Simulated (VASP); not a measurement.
All values below come from PBE GGA, VASP's PBE PAW potentials (set 64) (plane waves; VASP).

VASP ran on this input.

INCAR:
```
! general
SYSTEM   =  Mg3Sb2
PREC     =  Accurate
ENCUT    =  500   ! plane-wave cut-off (eV)
LREAL    =  .FALSE.
LASPH    =  .TRUE.   ! aspherical one-centre terms

! electronic loop
EDIFF    =  1E-6
NELM     =  100   ! most electronic steps
ALGO     =  Normal   ! blocked Davidson
LMAXMIX  =  4   ! l cut-off of mixed one-centre charges

! smearing
ISMEAR   =  1
SIGMA    =  0.1   ! width (eV)

! functional
GGA      =  PE   ! PBE

! ions
IBRION   =  2   ! conjugate gradients
NSW      =  40
ISIF     =  3   ! ions, shape and volume
EDIFFG   =  -0.02   ! ionic stop
PSTRESS  =  450   ! kbar

! output
LWAVE    =  .FALSE.
LCHARG   =  .FALSE.
```

**POSCAR**
```
Mg3Sb2
1
    1.9980869600    -3.4608053045    -0.0000000000
    1.9980869600     3.4608053045     0.0000000000
    0.0000000000    -0.0000000000     6.2488239779
Mg Sb
3 2
Direct
  0.0000000000   1.0000000000   0.0000000000
  0.3333330000   0.6666670000   0.6260838738
  0.6666670000   0.3333330000   0.3739161262
  0.3333330000   0.6666670000   0.2083586688
  0.6666670000   0.3333330000   0.7916413312
```

**KPOINTS**
```
Automatic mesh
0
Gamma
  9 9 5
```

POTCAR, in this order: Mg Sb (PBE.64 set). Program: vasp_std.

Unless said otherwise, spin-orbit coupling is left out, though it shifts the bands of the heavy elements here.

Q: What does the run give for the energy per atom (σ→0), volume per atom, band gap (on the k-mesh)?

A: 
```json
{
 "energy per atom (σ→0)": "-2.023 eV/atom",
 "band gap (on the k-mesh)": "none (metal, semimetal or under 0.01 eV)",
 "volume_per_atom": "17.28 Å^3/atom"
}
```

**OSZICAR**
```
...
DAV:   3    -0.101236816402E+02    0.26582E-05   -0.11972E-05  1440   0.190E-02    0.267E-03
DAV:   4    -0.101236817536E+02   -0.11341E-06   -0.44821E-07   676   0.528E-03
   4 F= 0.14144196E+02 E0= 0.14144369E+02  d E =-.645111E-04
       N       E                     dE             d eps       ncg     rms          rms(c)
DAV:   1    -0.101159464346E+02    0.77352E-02   -0.21739E-04  1380   0.101E-01    0.851E-03
DAV:   2    -0.101159434602E+02    0.29744E-05   -0.79939E-06  1440   0.212E-02    0.515E-03
DAV:   3    -0.101159426693E+02    0.79091E-06   -0.47444E-06  1404   0.120E-02
   5 F= 0.14144183E+02 E0= 0.14144351E+02  d E =-.777626E-04
```

The compound is Mg3Sb2 in the a-la2o3 structure. This run relaxes it under an external pressure of 45 GPa. Symmetry was kept, so distortions that lower it aren't found.
